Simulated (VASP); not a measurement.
These are PBE GGA, VASP's PBE PAW potentials (set 64) (plane waves; VASP) values and carry that method's errors.

VASP input:

KPOINTS:
```
Automatic mesh
0
Gamma
10 10 6
0 0 0
```

### POSCAR
```
Tc
1
    2.7365800000     0.0000000000     0.0000000000
   -1.3682900000     2.3699480000     0.0000000000
    0.0000000000     0.0000000000     4.3949000000
Tc
2
Direct
  0.3316820000   0.6654890000   0.2524870000
  0.6683180000   0.3345110000   0.7475130000
```

INCAR:
```
EDIFF  =  1E-6
ISMEAR  =  -1
ALGO  =  Normal
LREAL  =  F
GGA  =  PE   # PBE
LCHARG  =  F
PREC  =  Accurate
ENCUT  =  300   # plane-wave cut-off (eV)
LASPH  =  T   # aspherical one-centre terms
ISIF  =  2
SYSTEM  =  Tc
LMAXMIX  =  4   # l cut-off of mixed one-centre charges
NELM  =  100   # most electronic steps
LWAVE  =  F
SIGMA  =  0.1
```

POTCAR, in this order: Tc_pv (PBE.64 set). Program: vasp_std.

The run wrote:

**OSZICAR**
```
       N       E                     dE             d eps       ncg     rms          rms(c)
DAV:   1     0.220914940834E+03    0.22091E+03   -0.12925E+04 11424   0.106E+03
DAV:   2    -0.169912211841E+02   -0.23791E+03   -0.23538E+03 11635   0.364E+02
DAV:   3    -0.221202408996E+02   -0.51290E+01   -0.50090E+01 12230   0.625E+01
DAV:   4    -0.221690044012E+02   -0.48764E-01   -0.48545E-01 11452   0.544E+00
DAV:   5    -0.221693790777E+02   -0.37468E-03   -0.37457E-03 11785   0.471E-01    0.236E+01
DAV:   6    -0.209028101622E+02    0.12666E+01   -0.30253E+00 10937   0.172E+01    0.741E+00
DAV:   7    -0.207476894528E+02    0.15512E+00   -0.58628E-01 11663   0.685E+00    0.891E-01
DAV:   8    -0.207375463062E+02    0.10143E-01   -0.97374E-03 10675   0.106E+00    0.209E-01
DAV:   9    -0.207375608648E+02   -0.14559E-04   -0.31972E-04 12353   0.130E-01    0.196E-02
DAV:  10    -0.207375552072E+02    0.56576E-05   -0.11761E-05 10980   0.303E-02    0.999E-03
DAV:  11    -0.207375528502E+02    0.23570E-05   -0.70898E-07  5518   0.896E-03    0.983E-04
DAV:  12    -0.207375523982E+02    0.45206E-06   -0.48096E-08  5297   0.221E-03
   1 F= -.20737552E+02 E0= -.20702148E+02  d E =-.708079E-01
```

### OUTCAR
```
------------------------ aborting loop because EDIFF is reached ----------------------------------------
  FORCE on cell =-STRESS in cart. coord.  units (eV):
  Direction    XX          YY          ZZ          XY          YZ          ZX
  --------------------------------------------------------------------------------------
  Total        0.5435430      0.4987420      0.2357360      0.0231858     -0.0049089     -0.0051521
  in kB       30.5526269     28.0343529     13.2507495      1.3032763     -0.2759298     -0.2896013
  external PRESSURE =      23.9459098 kB  Pullay stress =       0.0000000 kB
  volume of cell :       28.50
      direct lattice vectors                 reciprocal lattice vectors
     2.736580000  0.000000000  0.000000000     0.365419611  0.210975093  0.000000000
    -1.368290000  2.369948000  0.000000000     0.000000000  0.421950186  0.000000000
     0.000000000  0.000000000  4.394900000     0.000000000  0.000000000  0.227536463
 POSITION                                       TOTAL-FORCE (eV/Angst)
 -----------------------------------------------------------------------------------
     -0.00291      1.57717      1.10966         0.018480      0.017879     -0.015197
      1.37120      0.79277      3.28524        -0.018480     -0.017879      0.015197
 -----------------------------------------------------------------------------------
    total drift:                                0.000000     -0.000000      0.000000
  FREE ENERGIE OF THE ION-ELECTRON SYSTEM (eV)
  ---------------------------------------------------
  free  energy   TOTEN  =       -20.7375523982 eV

  energy  without entropy=      -20.6667444893  energy(sigma->0) =      -20.70214844
```
(Selected blocks of OUTCAR.)

At this cut-off the stress carries a Pulay error, which pulls relaxed volumes low.

The structure comes from a computed database's Tc entry; how it stands against other phases isn't given here. The cell was not relaxed at this level, atoms are displaced from their ideal sites.
